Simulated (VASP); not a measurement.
Level of theory: SCAN meta-GGA, VASP's PBE PAW potentials (set 64) (plane waves; VASP).

A VASP calculation is set up with these files.

**INCAR**
```
! general
SYSTEM   =  TiS2
PREC     =  Accurate
ENCUT    =  520   ! plane-wave cut-off (eV)
LREAL    =  .FALSE.
LASPH    =  .TRUE.   ! aspherical one-centre terms

! electronic loop
EDIFF    =  1E-7
NELM     =  100   ! most electronic steps
ALGO     =  Normal   ! blocked Davidson
LMAXMIX  =  4   ! l cut-off of mixed one-centre charges
LMIXTAU  =  .TRUE.

! smearing
ISMEAR   =  -5   ! tetrahedra, Bloechl

! functional
METAGGA  =  SCAN

! ions
ISIF     =  2

! output
LWAVE    =  .FALSE.
LCHARG   =  .FALSE.
LORBIT   =  11   ! lm-projected
NEDOS    =  601   ! DOS grid

! other
LEFG     =  .TRUE.
```

KPOINTS_OPT:
```
k-points along high-symmetry lines
6
Line-mode
Reciprocal
  0.000000   0.000000   0.000000 ! GAMMA
  0.500000  -0.000000   0.000000 ! M

  0.500000  -0.000000   0.000000 ! M
  0.333333   0.333333   0.000000 ! K

  0.333333   0.333333   0.000000 ! K
  0.000000   0.000000   0.000000 ! GAMMA

  0.000000   0.000000   0.000000 ! GAMMA
  0.000000   0.000000   0.500000 ! A

  0.000000   0.000000   0.500000 ! A
  0.500000  -0.000000   0.500000 ! L

  0.500000  -0.000000   0.500000 ! L
  0.333333   0.333333   0.500000 ! H

  0.333333   0.333333   0.500000 ! H
  0.000000   0.000000   0.500000 ! A

  0.500000  -0.000000   0.500000 ! L
  0.500000  -0.000000   0.000000 ! M

  0.333333   0.333333   0.500000 ! H
  0.333333   0.333333   0.000000 ! K
```

**KPOINTS**
```
Automatic mesh
0
Gamma
8 8 5
0 0 0
```

File POSCAR:
```
TiS2
3.4259880
  0.4999999054  -0.8660253499   0.0000000000
  0.4999999054   0.8660253499   0.0000000000
  0.0000000000   0.0000000000   1.7005704455
Ti S
1 2
Cart
  0.0000000000   0.0000000000   1.7005704455
  0.4999999054   0.2886756940   0.4073978526
  0.4999999054  -0.2886756940   1.2931725929
```

POTCAR, in this order: Ti_sv S (PBE.64 set). Program: vasp_std.

Output of the run:

File OSZICAR:
```
       N       E                     dE             d eps       ncg     rms          rms(c)
DAV:   1     0.193398429719E+03    0.19340E+03   -0.12031E+04  1280   0.152E+03
DAV:   2    -0.258079770531E+02   -0.21921E+03   -0.21755E+03  1392   0.394E+02
DAV:   3    -0.485473490373E+02   -0.22739E+02   -0.22647E+02  2072   0.115E+02
DAV:   4    -0.491619397513E+02   -0.61459E+00   -0.61427E+00  1616   0.194E+01
DAV:   5    -0.491923190117E+02   -0.30379E-01   -0.30376E-01  2120   0.358E+00    0.159E+01
DAV:   6    -0.419806129688E+02    0.72117E+01   -0.34696E+01  1672   0.619E+01    0.939E+00
DAV:   7    -0.398643656340E+02    0.21162E+01   -0.12186E+01  1720   0.249E+01    0.611E+00
DAV:   8    -0.393286597386E+02    0.53571E+00   -0.41712E+00  1712   0.159E+01    0.338E+00
DAV:   9    -0.399596974481E+02   -0.63104E+00   -0.10786E+00  1280   0.875E+00    0.109E+00
DAV:  10    -0.397485953662E+02    0.21110E+00   -0.43465E-01  1480   0.626E+00    0.429E-01
DAV:  11    -0.397870636912E+02   -0.38468E-01   -0.88300E-02  1472   0.260E+00    0.369E-01
DAV:  12    -0.397933800684E+02   -0.63164E-02   -0.93264E-03  1344   0.108E+00    0.310E-01
DAV:  13    -0.397929288057E+02    0.45126E-03   -0.16521E-02  1560   0.132E+00    0.102E-01
DAV:  14    -0.397928121203E+02    0.11669E-03   -0.77150E-04  1488   0.331E-01    0.707E-02
DAV:  15    -0.397938705315E+02   -0.10584E-02   -0.60142E-04  1368   0.287E-01    0.245E-02
DAV:  16    -0.397938692703E+02    0.12612E-05   -0.75120E-05  1808   0.850E-02    0.133E-02
DAV:  17    -0.397938798456E+02   -0.10575E-04   -0.13212E-05  1336   0.461E-02    0.557E-03
DAV:  18    -0.397938821774E+02   -0.23317E-05   -0.61698E-06  1560   0.276E-02    0.295E-03
DAV:  19    -0.397938818406E+02    0.33673E-06   -0.77876E-07  1480   0.101E-02    0.233E-03
DAV:  20    -0.397938814186E+02    0.42205E-06   -0.92137E-07  1648   0.861E-03    0.204E-03
DAV:  21    -0.397938821712E+02   -0.75259E-06   -0.30296E-07  1288   0.724E-03    0.688E-04
DAV:  22    -0.397938823110E+02   -0.13985E-06   -0.49207E-08   816   0.256E-03    0.768E-04
DAV:  23    -0.397938825436E+02   -0.23259E-06   -0.18604E-08   776   0.139E-03    0.371E-04
DAV:  24    -0.397938824489E+02    0.94717E-07   -0.64623E-09   704   0.994E-04
   1 F= -.39793882E+02 E0= -.39793882E+02  d E =0.000000E+00
       N       E                     dE             ncg
       N       E                     dE             ncg
```

OUTCAR:
```
------------------------ aborting loop because EDIFF is reached ----------------------------------------
  FORCE on cell =-STRESS in cart. coord.  units (eV):
  Direction    XX          YY          ZZ          XY          YZ          ZX
  --------------------------------------------------------------------------------------
  Total       -0.0272480     -0.0272480      0.0424870     -0.0000000     -0.0000000      0.0000000
  in kB       -0.7371615     -0.7371617      1.1494344     -0.0000000     -0.0000000      0.0000000
  external PRESSURE =      -0.1082963 kB  Pullay stress =       0.0000000 kB
  volume of cell :       59.22
      direct lattice vectors                 reciprocal lattice vectors
     1.712993676 -2.966992457  0.000000000     0.291886658 -0.168520819  0.000000000
     1.712993676  2.966992457  0.000000000     0.291886658  0.168520819  0.000000000
     0.000000000  0.000000000  5.826133939     0.000000000  0.000000000  0.171640407
 POSITION                                       TOTAL-FORCE (eV/Angst)
 -----------------------------------------------------------------------------------
      0.00000      0.00000      0.00000         0.000000     -0.000000      0.000000
      1.71299      0.98900      1.39574        -0.000000      0.000000     -0.000036
      1.71299     -0.98900      4.43039        -0.000000     -0.000000      0.000036
 -----------------------------------------------------------------------------------
    total drift:                                0.000000     -0.000000      0.000000
  FREE ENERGIE OF THE ION-ELECTRON SYSTEM (eV)
  ---------------------------------------------------
  free  energy   TOTEN  =       -39.7938824489 eV

  energy  without entropy=      -39.7938824489  energy(sigma->0) =      -39.79388245

 total charge

# of ion       s       p       d       tot
------------------------------------------
    1        2.189   6.203   1.732  10.124
    2        1.347   2.417   0.000   3.764
    3        1.347   2.417   0.000   3.764
--------------------------------------------------
tot          4.884  11.036   1.732  17.652

 Electric field gradients after diagonalization (V/A^2)
 (convention: |V_zz| > |V_xx| > |V_yy|)
----------------------------------------------------------------------
 ion       V_xx      V_yy      V_zz     asymmetry (V_yy - V_xx)/ V_zz
----------------------------------------------------------------------
   1       7.473     7.471   -14.944       0.000
   2       6.292     6.292   -12.584       0.000
   3       6.292     6.292   -12.584       0.000
```
(Selected blocks of OUTCAR.)

**OUTCAR**
```
 val. band max:        4.8626200977   @ k =   0.0000   0.0000   0.0000

 cond. band min:       5.1388246047   @ k =   0.5000   0.0000   0.4000


 Fermi energy:         4.8868783399

 k-point     1 :       0.0000    0.0000    0.0000
  band No.  band energies     occupation
      1     -55.3517      2.00000
      2     -30.4647      2.00000
      3     -30.4085      2.00000
      4     -30.4085      2.00000
      5      -9.4434      2.00000
      6      -7.7766      2.00000
      7      -0.4431      2.00000
      8       1.8274      2.00000
      9       1.8274      2.00000
     10       4.6660      2.00000
     11       4.8626      2.00000
     12       4.8626      2.00000
     13       5.5360      0.00000
     14       5.5360      0.00000
     15       6.1115      0.00000
     16       8.6483      0.00000

 k-point     2 :       0.1250    0.0000    0.0000
  band No.  band energies     occupation
      1     -55.3500      2.00000
      2     -30.4609      2.00000
      3     -30.4272      2.00000
      4     -30.4127      2.00000
      5      -9.2584      2.00000
      6      -7.7419      2.00000
      7      -0.2172      2.00000
      8       1.5171      2.00000
      9       1.8914      2.00000
     10       3.6364      2.00000
     11       4.2285      2.00000
     12       4.6952      2.00000
     13       5.7154      0.00000
     14       6.1173      0.00000
     15       6.3617      0.00000
     16       8.2978      0.00000

 k-point     3 :       0.2500    0.0000    0.0000
  band No.  band energies     occupation
      1     -55.3459      2.00000
      2     -30.4723      2.00000
      3     -30.4515      2.00000
      4     -30.4229      2.00000
      5      -8.7618      2.00000
      6      -7.6624      2.00000
      7       0.3956      2.00000
      8       0.9920      2.00000
      9       1.8668      2.00000
     10       2.0097      2.00000
     11       3.5656      2.00000
     12       4.1190      2.00000
     13       5.5663      0.00000
...
```

The compound is TiS2 in the 1T layered structure. It was relaxed first.
